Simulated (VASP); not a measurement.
These are revPBE GGA, VASP's PBE PAW potentials (set 64) (plane waves; VASP) values and carry that method's errors.

VASP ran on this input.

File POSCAR:
```
W2C
1.0
  3.0623750000   0.0000000000   0.0000000000
 -1.5311870000   2.6520940000   0.0000000000
  0.0000000000   0.0000000000   4.6667340000
W C
2 1
Cartesian
 -0.0000011979   1.7680635507   3.4829235862
  1.5311891979   0.8840304493   1.1838104138
  0.0000000000   0.0000000000   0.0000000000
```

File KPOINTS:
```
Automatic mesh
0
Gamma
16 16 9
0 0 0
```

**INCAR**
```
ALGO=Normal
EDIFF=1E-6
ENCUT=400
GGA=RE
ISIF=2
ISMEAR=0
LASPH=.TRUE.
LCHARG=.FALSE.
LMAXMIX=6
LREAL=.FALSE.
LWAVE=.FALSE.
NELM=100
PREC=Accurate
SIGMA=0.272
SYSTEM=W2C
```

POTCAR, in this order: W_sv C (PBE.64 set). Program: vasp_std.

The run wrote:

OSZICAR:
```
       N       E                     dE             d eps       ncg     rms          rms(c)
DAV:   1     0.298742018436E+03    0.29874E+03   -0.17082E+04  9432   0.156E+03
DAV:   2    -0.232395527498E+02   -0.32198E+03   -0.31266E+03 10020   0.474E+02
DAV:   3    -0.371293121848E+02   -0.13890E+02   -0.13340E+02 11652   0.925E+01
DAV:   4    -0.374619711401E+02   -0.33266E+00   -0.32279E+00 11480   0.126E+01
DAV:   5    -0.374696342844E+02   -0.76631E-02   -0.76490E-02 11308   0.166E+00    0.378E+01
DAV:   6    -0.339462253700E+02    0.35234E+01   -0.21165E+01 11800   0.297E+01    0.129E+01
DAV:   7    -0.337494410762E+02    0.19678E+00   -0.11937E+00 10704   0.853E+00    0.550E+00
DAV:   8    -0.337228206712E+02    0.26620E-01   -0.11075E-01 10640   0.271E+00    0.636E-01
DAV:   9    -0.337191204838E+02    0.37002E-02   -0.24211E-02 11448   0.130E+00    0.192E-01
DAV:  10    -0.337188213574E+02    0.29913E-03   -0.53034E-03 12088   0.600E-01    0.686E-02
DAV:  11    -0.337187611474E+02    0.60210E-04   -0.83512E-04 10748   0.179E-01    0.445E-02
DAV:  12    -0.337187518103E+02    0.93371E-05   -0.60364E-05 10536   0.531E-02    0.640E-03
DAV:  13    -0.337187518791E+02   -0.68751E-07   -0.69642E-06  9316   0.180E-02
   1 F= -.33718752E+02 E0= -.33691774E+02  d E =-.539549E-01
```

OUTCAR:
```
------------------------ aborting loop because EDIFF is reached ----------------------------------------
  FORCE on cell =-STRESS in cart. coord.  units (eV):
  Direction    XX          YY          ZZ          XY          YZ          ZX
  --------------------------------------------------------------------------------------
  Total        0.7956820      0.7956817      1.0160133      0.0000002     -0.0000000     -0.0000000
  in kB       33.6348739     33.6348600     42.9486634      0.0000063     -0.0000000     -0.0000000
  external PRESSURE =      36.7394658 kB  Pullay stress =       0.0000000 kB
  volume of cell :       37.90
      direct lattice vectors                 reciprocal lattice vectors
     3.062375000  0.000000000  0.000000000     0.326543941  0.188530209  0.000000000
    -1.531187000  2.652094000  0.000000000     0.000000000  0.377060542  0.000000000
     0.000000000  0.000000000  4.666734000     0.000000000  0.000000000  0.214282622
  FREE ENERGIE OF THE ION-ELECTRON SYSTEM (eV)
  ---------------------------------------------------
  free  energy   TOTEN  =       -33.7187518791 eV

  energy  without entropy=      -33.6647970224  energy(sigma->0) =      -33.69177445
```
(Selected blocks of OUTCAR.)

At this cut-off the stress carries a Pulay error, which pulls relaxed volumes low.

The structure comes from a computed database's W2C entry; how it stands against other phases isn't given here. The cell was not relaxed at this level.
